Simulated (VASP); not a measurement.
Computed with PBE GGA, VASP's PBE PAW potentials (set 64) (plane waves; VASP).

A VASP calculation is set up with these files.

**INCAR**
```
! general
SYSTEM  =  K2S
PREC    =  Accurate
ENCUT   =  520   ! plane-wave cut-off (eV)
LREAL   =  F   ! projection in real space or not
LASPH   =  T

! electronic loop
EDIFF   =  1E-6   ! SCF stop (eV)
NELM    =  100
ALGO    =  Normal

! smearing
ISMEAR  =  0
SIGMA   =  0.05   ! width (eV)

! functional
GGA     =  PE

! ions
IBRION  =  2   ! conjugate gradients
NSW     =  60   ! most ionic steps
ISIF    =  3   ! ions, shape and volume
EDIFFG  =  -0.02   ! ionic stop

! output
LWAVE   =  F
LCHARG  =  F
```

File POSCAR:
```
K2S
1
    0.0000000000     3.7221830680     3.7221830680
    3.7221830680    -0.0000000000     3.7221830680
    3.7221830680     3.7221830680     0.0000000000
K S
2 1
Direct
  0.2500000000   0.2500000000   0.2500000000
  0.7500000000   0.7500000000   0.7500000000
  0.0000000000   0.0000000000   1.0000000000
```

File KPOINTS:
```
Regular mesh
0
G
  5 5 5
0 0 0
```

POTCAR, in this order: K_sv S (PBE.64 set). Program: vasp_std.

Question: Predict the energy per atom (σ→0), volume per atom.

Answer: 
| Property | Value |
|---|---|
| energy per atom (σ→0) | -3.140 eV/atom |
| volume per atom | 34.56 Å^3/atom |

OSZICAR:
```
...
       N       E                     dE             d eps       ncg     rms          rms(c)
DAV:   1    -0.942475816957E+01   -0.44321E-02   -0.10414E-01   400   0.312E+00    0.455E-01
DAV:   2    -0.942164842963E+01    0.31097E-02   -0.10305E-02   496   0.863E-01    0.180E-01
DAV:   3    -0.942072068819E+01    0.92774E-03   -0.26981E-03   584   0.416E-01    0.143E-01
DAV:   4    -0.942073474675E+01   -0.14059E-04   -0.13674E-04   592   0.531E-02    0.702E-02
DAV:   5    -0.942073587123E+01   -0.11245E-05   -0.15504E-04   592   0.651E-02    0.137E-02
DAV:   6    -0.942073492402E+01    0.94721E-06   -0.22864E-06   328   0.117E-02
   2 F= -.94207349E+01 E0= -.94207349E+01  d E =-.408871E-03
```

The compound is K2S in the antifluorite structure. This run relaxes it. Symmetry was kept, so distortions that lower it aren't found. The start is the result of an earlier pass.
